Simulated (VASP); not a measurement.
Here is the system:

```yaml
crystal:
  lattice:
    - [4.00844, 0.00000, 0.00000]
    - [0.00000, 4.00844, 0.00000]
    - [0.00000, 0.00000, 4.00844]
  atoms:
    - { symbol: Ba, position: [0.00000, 0.00000, 0.00000] }
    - { symbol: Ti, position: [0.50000, 0.50000, 0.50000] }
    - { symbol: O, position: [0.50000, 0.00000, 0.50000] }
    - { symbol: O, position: [0.00000, 0.50000, 0.50000] }
    - { symbol: O, position: [0.50000, 0.50000, 0.00000] }
```

Calculation: r2SCAN meta-GGA, VASP's PBE PAW potentials (set 64) (plane waves; VASP). Numerical set-up: 600 eV cut-off, 8×8×8 Γ-centred mesh, Gaussian smearing of 0.050 eV, potentials Ba_sv Ti_sv O.

Unless said otherwise, spin-orbit coupling is left out, though it shifts the bands of the heavy elements here.

Each row applies one change to this cell, which was relaxed at other settings and keeps the small stress of the first row; at a fixed cut-off the stress holds a Pulay part, so it need not integrate to ΔE exactly. Stress is in GPa, positive when the cell is compressed; gaps are those on the k-mesh, and 0.00 means metallic.

| change | ΔE (meV/atom) | σxx | σyy | σzz | largest shear component, with its sign (GPa) | largest force (eV/Å) | gap (eV) |
|---|---|---|---|---|---|---|---|
| none | 0.0 | -0.12 | -0.12 | -0.12 | 0.00 | 0.000 | 2.12 |
| shear strain γ_xy = +0.5 % | 0.1 | -0.12 | -0.12 | -0.12 | -0.67 | 0.000 | 2.11 |
| shear strain γ_xy = -0.5 % | 0.1 | -0.12 | -0.12 | -0.12 | 0.67 | 0.000 | 2.11 |
| shear strain γ_xy = +1.0 % | 0.5 | -0.11 | -0.11 | -0.12 | -1.34 | 0.000 | 2.10 |
| shear strain γ_xy = -1.0 % | 0.5 | -0.11 | -0.11 | -0.12 | 1.34 | 0.000 | 2.10 |
| shear strain γ_xy = -3.0 % | 4.8 | 0.00 | 0.00 | -0.07 | 4.02 | 0.000 | 2.05 |

Failed runs are left out, and for metals the shear rows, which the mesh's noise covers.

The compound is BaTiO3 in the cubic perovskite structure, the ideal cubic form; the compound distorts at low or room temperature.
